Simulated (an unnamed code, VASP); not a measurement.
# PtS2 in two plane-wave programs, part 2 of 2

One calculation is typed for both programs; each brings its own data sets. How far apart do they land? The cell is generated by rule, not measured, and may not be a known phase. Of the first pair: The structure shown is the start of the unnamed-code relaxation below; VASP solves that cell, so the two are compared at the walk's first step.

VASP 6.6.1 and the unnamed code.

So far: The starting structure; the unnamed code: relaxation, r2SCAN with D3(BJ); VASP: single point, r2SCAN with D3(BJ), start cell, pair 1.

## Step 3: VASP: single point, r2SCAN with D3(BJ), start cell, pair 1 (continued)

Level of this step: r2SCAN with D3(BJ); plane waves and PAW (S, Pt); invented cell (VASP).

Numbers of over 12 decimals in the logs are rounded to 6 here.

OUTCAR, selected parts (step 3):

```text
ion  position               nearest neighbor table
   1  0.333  0.667  0.000-   3 2.41   3 2.41   3 2.41
   2  0.667  0.333  0.488-   3 2.41   3 2.41   3 2.41
   3  0.000  0.000  0.244-   1 2.41   2 2.41   2 2.41   1 2.41   2 2.41   1 2.41

  LATTYP: Found a hexagonal cell.
 ALAT       =     3.5950000000
 C/A-ratio  =     1.4019471488

 Subroutine GETGRP returns: Found 12 space group operations
 (whereof  6 operations were pure point group operations)

The static configuration has the point symmetry C_3v.
 The point group associated with its full space group is D_3d.

 Found     50 irreducible k-points:

   k-points           NKPTS =     50   k-points in BZ     NKDIM =     50   number of bands    NBANDS=     17

   dimension x,y,z NGX =    28 NGY =   28 NGZ =   36
   dimension x,y,z NGXF=    56 NGYF=   56 NGZF=   72

   ENCUT  =  440.0 eV  32.34 Ry    5.69 a.u.   6.15  6.15  8.62*2*pi/ulx,y,z

   NELECT =      22.0000    total number of electrons

 k-points in reciprocal lattice and weights: Automatic mesh
   0.00000000  0.00000000  0.00000000       0.003
   0.12500000 -0.00000000  0.00000000       0.016
   0.25000000 -0.00000000  0.00000000       0.016
   0.37500000  0.00000000  0.00000000       0.016
   0.50000000 -0.00000000  0.00000000       0.008
   0.12500000  0.12500000  0.00000000       0.016
   0.25000000  0.12500000  0.00000000       0.031
   0.37500000  0.12500000  0.00000000       0.031
   0.25000000  0.25000000  0.00000000       0.016
[...]
0.25000000  0.25000000  0.50000000       0.016
   0.37500000  0.25000000  0.50000000       0.016

 average (electrostatic) potential at core
       1 -88.8347       2 -88.8347       3 -74.1714

 E-fermi :   6.5841

 k-point     1 :       0.0000    0.0000    0.0000
  band No.  band energies     occupation
    ...
      7       2.3324      2.00000
      8       4.0664      2.00000
      9       5.0250      2.00000
     10       5.0250      2.00000
     11       6.2494      2.00000
     12       8.2086      0.00000
     13       8.2086      0.00000
     14      11.2008      0.00000
     15      11.9155      0.00000
     16      14.6185      0.00000
    ...

 k-point     2 :       0.1250   -0.0000    0.0000
  band No.  band energies     occupation
    ...
      7       2.1882      2.00000
      8       3.6260      2.00000
      9       4.8432      2.00000
     10       4.9933      2.00000
     11       6.0446      2.00000
     12       7.8653      0.00000
     13       8.1585      0.00000
     14      12.0944      0.00000
     15      12.6105      0.00000
     16      14.2748      0.00000
    ...

 k-point     3 :       0.2500   -0.0000    0.0000
  band No.  band energies     occupation
    ...
      7       2.0090      2.00000
      8       3.0526      2.00000
      9       4.4794      2.00000
     10       4.6156      2.00000
     11       5.1900      2.00000
     12       7.8296      0.00000
     13       8.2943      0.00000
     14      12.1430      0.00000
     15      13.8714      0.00000
     16      15.0690      0.00000
    ...

 Edisp (eV)   -0.58327

  Total      -1.71700    -1.71700    -1.01742     0.00000     0.00000     0.00000
  in kB     -48.76662   -48.76661   -28.89700     0.00000     0.00000     0.00000
  external pressure =      -42.14 kB  Pullay stress =        0.00 kB

  energy-cutoff  :      440.00
  volume of cell :       56.41
      direct lattice vectors                 reciprocal lattice vectors
     3.595000000  0.000000000  0.000000000     0.278164117  0.160598145  0.000000000
    -1.797500000  3.113361000  0.000000000     0.000000000  0.321196289  0.000000000
     0.000000000  0.000000000  5.040000000     0.000000000  0.000000000  0.198412698

 POSITION                                       TOTAL-FORCE (eV/Angst)
 -----------------------------------------------------------------------------------
     -0.00000      2.07557      0.00000        -0.000000      0.000000      0.391302
      1.79750      1.03779      2.46000         0.000000     -0.000000     -0.391302
      0.00000      0.00000      1.23000         0.000000      0.000000      0.000000
 -----------------------------------------------------------------------------------
    total drift:                                0.000000     -0.000000      0.000023

  FREE ENERGIE OF THE ION-ELECTRON SYSTEM (eV)
  ---------------------------------------------------
  free  energy   TOTEN  =       -69.4149486311 eV

  energy  without entropy=      -69.4149486311  energy(sigma->0) =      -69.41494863

 total charge
# of ion       s       p       d       tot
------------------------------------------
    1        1.355   2.276   0.000   3.631
    2        1.355   2.276   0.000   3.631
    3        0.672   0.741   7.932   9.344
--------------------------------------------------
tot          3.382   5.293   7.932  16.606

[... 3 further parts left out ...]
```

The run ends at a pressure of -4.21 GPa, with forces up to 0.39 eV/Å.

## Step 4: Differences

Known differences besides the potentials themselves: VASP keeps PBE cores, the unnamed code makes them for the functional; fixed occupations in the unnamed code, narrow Gaussian smearing in VASP; the data sets hold 30 valence electrons in the unnamed code (on its default PAW (the set named soft_2) files) and 22 in VASP; the cutoff is 500 eV in the unnamed code and 440 eV in VASP. Total energies have different zeros and are not compared.

Forces (eV/Å; atoms numbered as in POSCAR):

| atom | unnamed code x, y, z | VASP x, y, z |
| --- | --- | --- |
| S1 | 0.000, 0.000, 0.385 | 0.000, 0.000, 0.391 |
| S2 | 0.000, 0.000, -0.385 | 0.000, 0.000, -0.391 |
| Pt3 | 0.000, 0.000, 0.000 | 0.000, 0.000, 0.000 |

The forces differ by 3.1 meV/Å r.m.s., which is 1.7 % of the r.m.s. force of 0.184 eV/Å (both taken over all components).

## Step 5: unnamed code: relaxation, r2SCAN with D3(BJ)

This run makes the geometry at which the two programs are then compared. The cell compared in this pair holds 55.43 Å³, against 56.41 Å³ for the pair before.

The structure compared here is the end of the unnamed-code relaxation.

This is the run of step 2 again, met here at its other cell.

## Step 6: VASP: single point, r2SCAN with D3(BJ), cell relaxed in part, pair 2

The same cell, functional and mesh now go to VASP, with its own data sets.

INCAR reads:

```
SYSTEM = PtS2
PREC = Accurate
ENCUT = 550
EDIFF = 1E-06
NELM = 120
ISMEAR = 0
SIGMA = 0.01
LREAL = .FALSE.
ALGO = Normal
METAGGA = R2SCAN
IVDW = 12
VDW_S6 = 1
VDW_S8 = 0.78981345
VDW_A1 = 0.49484001
VDW_A2 = 5.73083694
LASPH = .TRUE.
NBANDS = 17
LORBIT = 11
LWAVE = .FALSE.
LCHARG = .FALSE.
ISIF = 2
GGA_COMPAT = .FALSE.
EFERMI = MIDGAP
LMIXTAU = .TRUE.
KPAR = 2
```

POSCAR reads:

```
PtS2
1.0
    3.5950000000      0.0000000000      0.0000000000
   -1.7975000000      3.1133613266      0.0000000000
    0.0000000000      0.0000000000      4.9520284611
S Pt
2 1
Direct
    0.3333333333      0.6666666667      0.0020038508
    0.6666666667      0.3333333333      0.4860913872
    0.0000000000      0.0000000000      0.2440476190
```

KPOINTS reads:

```
Automatic mesh
0
Gamma
8 8 6
0 0 0
```

PAW data sets: S and Pt (PBE family, release 64).

Command:

```console
$ mpirun -np 2 vasp_std
```

Log:

```text
[banner, memory and clock lines left out]
running    2 mpi-ranks, on    1 nodes
[...]
[... a notice as in an earlier step ...]

 LDA part: xc-table for (None), standard interpolation
 POSCAR, INCAR and KPOINTS ok, starting setup
[...]
entering main loop
       N       E                     dE             d eps       ncg     rms          rms(c)
DAV:   1     0.570091568527E+02    0.57009E+02   -0.11189E+04  1700   0.125E+03
DAV:   2    -0.707167760656E+02   -0.12773E+03   -0.12431E+03  2136   0.234E+02
DAV:   3    -0.758734965922E+02   -0.51567E+01   -0.51259E+01  2190   0.493E+01
DAV:   4    -0.759236735715E+02   -0.50177E-01   -0.50157E-01  2280   0.530E+00
[...]
DAV:  14    -0.688334817559E+02   -0.44374E-04   -0.82885E-05  1943   0.852E-02    0.673E-03
DAV:  15    -0.688335023092E+02   -0.20553E-04   -0.16488E-05  1912   0.423E-02    0.433E-03
DAV:  16    -0.688335017108E+02    0.59841E-06   -0.23901E-06  1742   0.188E-02
   1 F= -.69427532E+02 E0= -.69427532E+02  d E =0.000000E+00
```

OUTCAR, selected parts (step 6):

```text
 Edisp (eV)   -0.59403

  Total      -0.93960    -0.93960    -0.03148     0.00000     0.00000     0.00000
  in kB     -27.16091   -27.16091    -0.90994     0.00000     0.00000     0.00000
  external pressure =      -18.41 kB  Pullay stress =        0.00 kB

 POSITION                                       TOTAL-FORCE (eV/Angst)
 -----------------------------------------------------------------------------------
     -0.00000      2.07557      0.00992        -0.000000      0.000000      0.006765
      1.79750      1.03779      2.40714         0.000000     -0.000000     -0.006765
      0.00000      0.00000      1.20853         0.000000      0.000000      0.000000
 -----------------------------------------------------------------------------------
    total drift:                               -0.000000     -0.000000     -0.000003

  FREE ENERGIE OF THE ION-ELECTRON SYSTEM (eV)
  ---------------------------------------------------
  free  energy   TOTEN  =       -69.4275315936 eV

  energy  without entropy=      -69.4275315936  energy(sigma->0) =      -69.42753159

[... 1 part as in an earlier step ...]

[... 2 further parts left out ...]
[key lines of the parts left out:]
E-fermi :   6.8739
```

The run ends at a pressure of -1.84 GPa, with forces up to 0.0068 eV/Å.

## Step 7: Comparison

What differs besides the data sets and the points named for the pairs above, as far as they apply: the data sets hold 30 valence electrons in the unnamed code (on its default PAW (the set named soft_2) files) and 22 in VASP; the cutoff is 500 eV in the unnamed code and 550 eV in VASP; the unnamed code's pressure holds a Pulay correction, VASP's none. Total energies have different zeros and are not compared.

Both answers:

| quantity | unnamed code | VASP | difference |
| --- | --- | --- | --- |
| pressure (GPa) | -1.77 | -1.84 | +0.07 |
| gap on the k mesh (eV) | 0.702 | 0.691 | +0.011 |

The largest component of a force difference here is 6 meV/Å. A gap on the mesh is an upper bound, since the band edges may lie between its points; neither run holds spin-orbit coupling, which can move the band edges of a compound of Pt.

## Step 8: Summary of results

```json
{"r.m.s. force difference (single point, r2SCAN with D3(BJ), start cell, pair 1)": "3.1 meV/Å", "difference in gap on the k mesh (single point, r2SCAN with D3(BJ), cell relaxed in part, pair 2)": "0.011 eV"}
```

In words: The r.m.s. force difference is 3.1 meV/Å (single point, r2SCAN with D3(BJ), start cell, pair 1), within the 12 meV/Å picked in this series as the mark of a large difference. The data sets hold unlike numbers of valence electrons (30 in the unnamed code and 22 in VASP), so part of the differences may come from the potentials. How closely two codes agree says nothing of how well the functional describes the real material.

[Lines on the potential files, build, host, timing and source positions are cut from VASP's logs without a mark.]

[Logs are printed without paths, hosts, clocks, repeated set-up lines and the standing remarks that a program may print on its own settings, such as how far it seeks lower states.]

[Hosts, paths, dates, database ids (printed as entryN), source tags and the programs' standing remarks are cut or masked in the printed files.]

[VASP runs that did not converge can be left out without a line of their own.]
